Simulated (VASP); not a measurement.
Given:

```xyz
3
Lattice="0.0000 2.9475 2.9475 2.9475 0.0000 2.9475 2.9475 2.9475 0.0000" Properties=species:S:1:pos:R:3 pbc="T T T"
Pb     2.9475     2.9475     0.0000
F      1.4737     1.4737     1.4737
F      4.4212     4.4212     4.4212
```

Method: PBEsol GGA, VASP's PBE PAW potentials (set 64) (plane waves; VASP 6.6.1). Settings: 600 eV cut-off, 10×10×10 Γ-centred mesh, Gaussian smearing of 0.050 eV, potentials Pb_d F.

Unless said otherwise, spin-orbit coupling is left out, though it shifts the bands of the heavy elements here.

Each row applies one change to this cell, which was relaxed at other settings and keeps the small stress of the first row; at a fixed cut-off the stress holds a Pulay part, so it need not integrate to ΔE exactly. Stress is in GPa, positive when the cell is compressed; gaps are those on the k-mesh, and 0.00 means metallic.

```csv
change,ΔE (meV/atom),σxx,σyy,σzz,"largest shear component, with its sign (GPa)",largest force (eV/Å),gap (eV)
none,0.0,-0.08,-0.08,-0.08,0.00,0.000,4.31
shear strain γ_xy = +0.5 % with the ions relaxed,0.0,-0.08,-0.08,-0.08,-0.12,0.002,4.31
shear strain γ_xy = -0.5 % with the ions relaxed,0.0,-0.08,-0.08,-0.08,0.12,0.002,4.31
shear strain γ_xy = +1.0 % with the ions relaxed,0.1,-0.08,-0.08,-0.08,-0.24,0.004,4.31
shear strain γ_xy = -1.0 % with the ions relaxed,0.1,-0.08,-0.08,-0.08,0.24,0.004,4.31
shear strain γ_xy = +1.5 % with the ions relaxed,0.3,-0.08,-0.08,-0.07,-0.34,0.000,4.31
shear strain γ_xy = -1.5 % with the ions relaxed,0.3,-0.08,-0.08,-0.07,0.34,0.000,4.31
shear strain γ_xy = +2.0 % with the ions relaxed,0.5,-0.08,-0.08,-0.07,-0.45,0.000,4.31
shear strain γ_xy = -2.0 % with the ions relaxed,0.5,-0.08,-0.08,-0.07,0.45,0.000,4.31
shear strain γ_xy = +2.5 % with the ions relaxed,0.8,-0.08,-0.08,-0.06,-0.56,0.001,4.30
shear strain γ_xy = -2.5 % with the ions relaxed,0.8,-0.08,-0.08,-0.06,0.56,0.001,4.30
shear strain γ_xy = +3.0 % with the ions relaxed,1.1,-0.07,-0.07,-0.05,-0.67,0.000,4.30
shear strain γ_xy = -3.0 % with the ions relaxed,1.1,-0.07,-0.07,-0.05,0.67,0.000,4.30
```

Failed runs are left out, and for metals the shear rows, which the mesh's noise covers.

The compound is PbF2 in the fluorite structure, the β form.
